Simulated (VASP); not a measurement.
A convergence study with VASP on Sn (diamond): one setting is varied, all else stays as given below, so the limit is that of these other settings. Each run relaxes cell and ions from the cell shown. The basis is that of the starting cell, so low cut-offs carry a Pulay error.

```yaml
crystal:
  lattice:
    - [0.00000, 3.24450, 3.24450]
    - [3.24450, 0.00000, 3.24450]
    - [3.24450, 3.24450, 0.00000]
  atoms:
    - { symbol: Sn, position: [0.00000, 0.00000, 0.00000] }
    - { symbol: Sn, position: [0.25000, 0.25000, 0.25000] }
```

Computed with PBEsol GGA, VASP's PBE PAW potentials (set 64) (plane waves; VASP). The tightest run used: 700 eV cut-off, 6×6×6 Γ-centred mesh, Gaussian smearing of 0.050 eV, potentials Sn_d.

**Question.** The settings run are ENCUT = 200; ENCUT = 250; ENCUT = 300; ENCUT = 350; ENCUT = 400; ENCUT = 450; ENCUT = 500; ENCUT = 550; ENCUT = 600; ENCUT = 650; ENCUT = 700. From which on does the relaxed volume stay within 0.05 Å³/atom of the tightest run?

**Answer.** From ENCUT = 450 on: it is off by 0.005 there and by no more than 0.05 in any finer run, while ENCUT = 400 is off by 0.063.
```csv
setting,relaxed volume (Å³/atom),E (eV/atom),plane waves,difference judged (Å³/atom)
ENCUT = 200,30.852,-4.2417,447,4.144
ENCUT = 250,34.767,-4.2145,624,0.230
ENCUT = 300,34.719,-4.2136,821,0.277
ENCUT = 350,34.700,-4.2123,1032,0.296
ENCUT = 400,34.933,-4.2146,1258,0.063
ENCUT = 450,35.001,-4.2151,1492,0.005
ENCUT = 500,34.963,-4.2148,1759,0.033
ENCUT = 550,34.956,-4.2150,2012,0.040
ENCUT = 600,34.982,-4.2154,2301,0.014
ENCUT = 650,34.998,-4.2155,2637,0.002
ENCUT = 700,34.996,-4.2155,2894,0.000
```

The compound is Sn in the diamond structure, grey tin, stable below 13 °C.
